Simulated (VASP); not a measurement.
A convergence study with VASP on Yb (fcc): one setting is varied, all else stays as given below, so the limit is that of these other settings.

```xyz
1
Lattice="0.0000 2.7400 2.7400 2.7400 0.0000 2.7400 2.7400 2.7400 0.0000" Properties=species:S:1:pos:R:3 pbc="T T T"
Yb     0.0000     0.0000     0.0000
```

Method: PBE GGA, VASP's PBE PAW potentials (set 64) (plane waves; VASP). The tightest run used: 550 eV cut-off, 17×17×17 Monkhorst-Pack mesh, first-order Methfessel-Paxton smearing of 0.10 eV, potentials Yb_2.

The 4f electrons are frozen in the core of the lanthanide potential, so the 4f levels are missing from the bands. In divalent Yb this shell is full and carries no moment.

Problem. The settings run are 1×1×1 mesh; 2×2×2 mesh; 3×3×3 mesh; 4×4×4 mesh; 5×5×5 mesh; 6×6×6 mesh; 7×7×7 mesh; 8×8×8 mesh; 9×9×9 mesh; 10×10×10 mesh; 11×11×11 mesh; 12×12×12 mesh; 13×13×13 mesh; 14×14×14 mesh; 15×15×15 mesh; 16×16×16 mesh; 17×17×17 mesh. From which on does the energy per atom stay within 0.01 eV/atom of the tightest run?

Solution. From 6×6×6 mesh on: it is off by 0.0028 there and by no more than 0.01 in any finer run, while 5×5×5 mesh is off by 0.0269.
```tsv
setting	E (eV/atom)	pressure (GPa)	irreducible k-points	difference judged (eV/atom)
1×1×1 mesh	-7.0909	-6.64	1	5.6278
2×2×2 mesh	-1.5072	0.59	2	0.0441
3×3×3 mesh	-1.3044	1.10	4	0.1588
4×4×4 mesh	-1.4684	-0.50	10	0.0053
5×5×5 mesh	-1.4900	-0.53	10	0.0269
6×6×6 mesh	-1.4659	-0.51	28	0.0028
7×7×7 mesh	-1.4619	-0.46	20	0.0013
8×8×8 mesh	-1.4634	-0.45	60	0.0002
9×9×9 mesh	-1.4629	-0.42	35	0.0002
10×10×10 mesh	-1.4634	-0.42	110	0.0002
11×11×11 mesh	-1.4660	-0.45	56	0.0029
12×12×12 mesh	-1.4638	-0.44	182	0.0006
13×13×13 mesh	-1.4628	-0.44	84	0.0003
14×14×14 mesh	-1.4639	-0.44	280	0.0008
15×15×15 mesh	-1.4649	-0.45	120	0.0018
16×16×16 mesh	-1.4640	-0.44	408	0.0008
17×17×17 mesh	-1.4631	-0.43	165	0.0000
```

Left out are rungs that failed or repeat a setting and relaxations that didn't move; long series are thinned to 24 rows.

The compound is Yb in the fcc structure. The cell was not relaxed at this level.
